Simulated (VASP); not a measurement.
VASP runs on BaZn2Ge2 (space group I4/mmm) share one base input (LDA (Ceperley-Alder, Perdew-Zunger), plane waves, VASP's LDA PAW potentials (set 64)) and change the settings named in each case.

### KPOINTS
```
Regular mesh
0
Gamma
6 6 6
0 0 0
```

File POSCAR:
```
Ba(ZnGe)2
1.0
 -2.2737200000   2.2737200000   5.2527400000
  2.2737200000  -2.2737200000   5.2527400000
  2.2737200000   2.2737200000  -5.2527400000
Ba Zn Ge
1 2 2
Cart
  0.0000000000   0.0000000000   0.0000000000
  0.0000000000   2.2737200000   2.6263700000
  2.2737200000   0.0000000000   2.6263700000
  0.0000000000  -0.0000000000   3.9521615760
 -0.0000000000   0.0000000000   6.5533184240
```

**INCAR**
```
EDIFF = 1E-6   # SCF stop (eV)
PREC = Accurate
ISMEAR = -1
ENCUT = 300
SYSTEM = Ba(ZnGe)2
NELM = 100   # most electronic steps
LREAL = .False.
SIGMA = 0.05   # width (eV)
ALGO = Normal   # blocked Davidson
LMAXMIX = 4   # l cut-off of mixed one-centre charges
LWAVE = .False.
ISIF = 2   # forces and stress, cell fixed
LASPH = .True.   # aspherical one-centre terms
LCHARG = .False.
```

POTCAR, in this order: Ba_sv Zn Ge_d (LDA.64 set). Program: vasp_std.

| change | E(σ→0) (eV/atom) | pressure (GPa) | −TS (eV) |
|---|---|---|---|
| base run | -3.6843 | -4.32 | -0.0106 |
| GGA = PS, POTCAR Ba_sv Zn Ge_d (PBE.64 set) | -3.4409 | -2.31 | -0.0104 |
| GGA_COMPAT = .FALSE., LNONCOLLINEAR = .TRUE., LSORBIT = .TRUE., MAGMOM = 0.0 0.0 0.0 0.0 0.0 0.0 0.0 0.0 0.0 0.0 0.0 0.0 0.0 0.0 0.0, program vasp_ncl | -3.7316 | -4.29 | -0.0101 |
| KPOINTS 1×1×1 Γ-centred mesh | -2.5444 | -0.22 | -0.2320 |
 Energies of different potentials or functionals have different zeros.  Unless said otherwise, spin-orbit coupling is left out, though it shifts the bands of the heavy elements here. At 300 eV the pressure can carry a Pulay error.

Left out are runs that ran out of time, are held back, or changed the cell or the kind of run, fixed moments of cells without a moment, rows past the twelfth, gaps on odd meshes, pressures of charged cells and columns that move by less than the noise.

The structure comes from a computed database's BaZn2Ge2 entry (I4/mmm); how it stands against other phases isn't given here. The cell was not relaxed at this level.
